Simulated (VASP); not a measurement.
Method: HSE06 screened hybrid, VASP's PBE PAW potentials (set 64) (plane waves; VASP 6.6.1).

Input for VASP

INCAR:
```
ALGO=Normal   # blocked Davidson
SIGMA=0.05   # width (eV)
LMAXMIX=4   # l cut-off of mixed one-centre charges
GGA=PE   # PBE
LCHARG=.FALSE.
NELECT=286.0
PREC=Normal
ISYM=0
ISIF=0
LHFCALC=.TRUE.
LASPH=.TRUE.
AEXX=0.25
LWAVE=.FALSE.
HFSCREEN=0.2   # 1/Angstrom
NELMIN=4
ENCUT=400   # plane-wave cut-off (eV)
PRECFOCK=Fast
EDIFF=1E-5
NELM=50   # most electronic steps
SYSTEM=Ga36N35
ISMEAR=0   # Gaussian
LREAL=Auto   # projection in real space or not
```

**KPOINTS**
```
Automatic mesh
0
Gamma
1 1 1
0 0 0
```

**POSCAR**
```
Ga36N35
1
    4.8683178927    -8.4321738171     0.0000000000
    4.8683178927     8.4321738171     0.0000000000
    0.0000000000     0.0000000000    10.5562839806
Ga N
36 35
Direct
  0.2178040127   0.1038171919   0.2470649240
  0.1117909270   0.2212952360   0.9993769551
  0.2267457232   0.1158545276   0.7425584355
  0.1159997128   0.2274207174   0.4998008227
  0.2259896157   0.4429220068   0.2536328650
  0.1103840980   0.5536924200   0.0037271733
  0.2221033039   0.4465846752   0.7524555120
  0.1113248241   0.5559926162   0.5010084327
  0.2206378365   0.7742767904   0.2494990328
  0.1104372507   0.8879294533   0.9987306975
  0.2225853481   0.7791957120   0.7500544998
  0.1117407799   0.8889296677   0.4996025551
  0.5533197643   0.1037353762   0.2468806169
  0.4414424872   0.2157134700   0.9934916325
  0.5557704093   0.1157840954   0.7426060640
  0.4529756424   0.2386104088   0.4750921731
  0.5415614965   0.4154262967   0.2613213927
  0.4451494318   0.5519022519   0.0027862113
  0.5569659458   0.4474121731   0.7493125159
  0.4718558208   0.5642006026   0.5097449701
  0.5546048571   0.7711441833   0.2497895125
  0.4442284853   0.8878575195   0.9986782426
  0.5571291382   0.7820534775   0.7530684617
  0.4437033646   0.8889719483   0.4997232261
  0.8893098388   0.1111110962   0.2497946760
  0.7768536971   0.2214398363   0.9994405178
  0.8899643387   0.1132227224   0.7498894908
  0.7783252083   0.2273219069   0.4996440984
  0.8845822149   0.4428359528   0.2536793724
  0.7737160728   0.5518570413   0.0027782281
  0.8909161517   0.4464911955   0.7523684823
  0.7584357913   0.5640311725   0.5095749670
  0.8837156044   0.7710581807   0.2498198235
  0.7780227664   0.8892370562   0.0020121422
  0.8910968159   0.7819415703   0.7529874933
  0.7812906062   0.8961615739   0.4991534182
  0.2197108829   0.1098502173   0.4363602097
  0.1114033791   0.2205566825   0.1880260421
  0.2199238102   0.1089446342   0.9314212988
  0.1119260534   0.2252850354   0.6877384888
  0.2359994194   0.4515086632   0.4429130798
  0.1089360791   0.5503477684   0.1925017011
  0.2220442930   0.4441079674   0.9410702942
  0.1117334925   0.5570155217   0.6890665719
  0.2219170616   0.7773278959   0.4378280354
  0.1052143537   0.8808892613   0.1869025154
  0.2211590697   0.7756621450   0.9385275781
  0.1126240730   0.8911442653   0.6875651575
  0.5570831401   0.1096844147   0.4362628396
  0.4335795851   0.1998040430   0.1759732020
  0.5562423843   0.1089265383   0.9315093137
  0.4484055934   0.2300485477   0.6737636518
  0.4467294614   0.5476410305   0.1914661685
  0.5535035681   0.4400136786   0.9375721330
  0.4435415758   0.5601887906   0.6974698569
  0.5589974739   0.7836231751   0.4371710063
  0.4426591513   0.8807128687   0.1868503865
  0.5558596347   0.7761720425   0.9410165665
  0.4446317987   0.8911105931   0.6876597985
  0.8932214715   0.1194227162   0.4381337829
  0.7766089308   0.2204794583   0.1880571153
  0.8891345892   0.1110404774   0.9384553455
  0.7800020926   0.2251473408   0.6876214871
  0.8822502244   0.4514863908   0.4429058803
  0.7685996585   0.5476391001   0.1914310802
  0.8890448060   0.4441052953   0.9410016079
  0.7830996925   0.5601218284   0.6973643770
  0.8910767677   0.7835532601   0.4371984802
  0.7775757999   0.8879174858   0.1896620731
  0.8871417281   0.7762455189   0.9409960080
  0.7789255218   0.8915982245   0.6881412313
```

POTCAR, in this order: Ga N (PBE.64 set). Program: vasp_gam. Read from the step before: WAVECAR.

Q: What will the output report for the largest plane-wave count, FFT grid (NGX, NGY, NGZ)?

A: 
```yaml
largest_plane_wave_count: 7908
FFT grid (NGX, NGY, NGZ): 48 × 48 × 54
```

The cell is a supercell with a defect, built from GaN (wurtzite): vac_N, charge -3. The cell's shape comes from a PBE relaxation. The run is not spin-polarised, so no state with unpaired spins was tried.
